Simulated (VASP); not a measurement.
Method: PBE GGA, VASP's PBE PAW potentials (set 64) (plane waves; VASP).

VASP ran on this input.

### POSCAR
```
Ga4AsSb3
1.0
  6.0940200228   0.0000000000   0.0000000000
  0.0000000000   6.0940200228   0.0000000000
  0.0000000000   0.0000000000   6.0940200228
Ga Sb As
4 3 1
direct
  0.0087687668   0.9912312332   0.9912312332
  0.4912312332   0.5087687668   0.9912312332
  0.4912312332   0.9912312332   0.5087687668
  0.0087687668   0.5087687668   0.5087687668
  0.2500000000   0.2500000000   0.2500000000
  0.7500000000   0.7500000000   0.2500000000
  0.7500000000   0.2500000000   0.7500000000
  0.2500000000   0.7500000000   0.7500000000
```

File KPOINTS:
```
K-points
0
G
 4 4 4
```

### INCAR
```
SYSTEM = Ga4AsSb3
PREC = Accurate
ENCUT = 400
EDIFF = 1E-6
NELM = 100
ALGO = Normal
LREAL = .FALSE.
LASPH = .TRUE.
ISMEAR = 0
SIGMA = 0.05
GGA = PE
LMAXMIX = 4
LWAVE = .TRUE.
LCHARG = .FALSE.
```

POTCAR, in this order: Ga_d Sb As (PBE.64 set). Program: vasp_std.

Output of the run:

OSZICAR:
```
       N       E                     dE             d eps       ncg     rms          rms(c)
DAV:   1     0.529267237496E+03    0.52927E+03   -0.28282E+04   860   0.183E+03
DAV:   2     0.446799784237E+02   -0.48459E+03   -0.47517E+03   980   0.463E+02
DAV:   3    -0.262537411860E+02   -0.70934E+02   -0.69302E+02   986   0.146E+02
DAV:   4    -0.303488839814E+02   -0.40951E+01   -0.40623E+01  1039   0.355E+01
DAV:   5    -0.304728412836E+02   -0.12396E+00   -0.12351E+00  1082   0.595E+00    0.603E+00
DAV:   6    -0.302329253632E+02    0.23992E+00   -0.51877E-01  1126   0.687E+00    0.364E+00
DAV:   7    -0.301929653236E+02    0.39960E-01   -0.31871E-01   989   0.250E+00    0.762E-01
DAV:   8    -0.301946310783E+02   -0.16658E-02   -0.57333E-02  1092   0.208E+00    0.146E-01
DAV:   9    -0.301961400484E+02   -0.15090E-02   -0.82201E-03  1050   0.744E-01    0.765E-02
DAV:  10    -0.301967061498E+02   -0.56610E-03   -0.10301E-03  1118   0.172E-01    0.394E-02
DAV:  11    -0.301969832000E+02   -0.27705E-03   -0.33648E-04   954   0.686E-02    0.147E-02
DAV:  12    -0.301970083613E+02   -0.25161E-04   -0.43383E-05  1002   0.397E-02    0.440E-03
DAV:  13    -0.301970110046E+02   -0.26433E-05   -0.78558E-06   850   0.140E-02    0.195E-03
DAV:  14    -0.301970115871E+02   -0.58250E-06   -0.58874E-07   578   0.491E-03
   1 F= -.30197012E+02 E0= -.30196409E+02  d E =-.120518E-02
```

**OUTCAR**
```
------------------------ aborting loop because EDIFF is reached ----------------------------------------
  FORCE on cell =-STRESS in cart. coord.  units (eV):
  Direction    XX          YY          ZZ          XY          YZ          ZX
  --------------------------------------------------------------------------------------
  Total        0.1965803      0.1965803      0.1965803      0.0000000      0.0000000      0.0000000
  in kB        1.3916785      1.3916785      1.3916785      0.0000000      0.0000000      0.0000000
  external PRESSURE =       1.3916785 kB  Pullay stress =       0.0000000 kB
  volume of cell :      226.31
      direct lattice vectors                 reciprocal lattice vectors
     6.094020023  0.000000000  0.000000000     0.164095293  0.000000000  0.000000000
     0.000000000  6.094020023  0.000000000     0.000000000  0.164095293  0.000000000
     0.000000000  0.000000000  6.094020023     0.000000000  0.000000000  0.164095293
 POSITION                                       TOTAL-FORCE (eV/Angst)
 -----------------------------------------------------------------------------------
      0.05344      6.04058      6.04058         0.002861     -0.002861     -0.002861
      2.99357      3.10045      6.04058        -0.002861      0.002861     -0.002861
      2.99357      6.04058      3.10045        -0.002861     -0.002861      0.002861
      0.05344      3.10045      3.10045         0.002861      0.002861      0.002861
      1.52351      1.52351      1.52351         0.000000     -0.000000     -0.000000
      4.57052      4.57052      1.52351         0.000000     -0.000000     -0.000000
      4.57052      1.52351      4.57052        -0.000000     -0.000000     -0.000000
      1.52351      4.57052      4.57052        -0.000000     -0.000000     -0.000000
 -----------------------------------------------------------------------------------
    total drift:                               -0.000000     -0.000000      0.000000
  FREE ENERGIE OF THE ION-ELECTRON SYSTEM (eV)
  ---------------------------------------------------
  free  energy   TOTEN  =       -30.1970115871 eV

  energy  without entropy=      -30.1958064047  energy(sigma->0) =      -30.19640900
```
(Selected blocks of OUTCAR.)
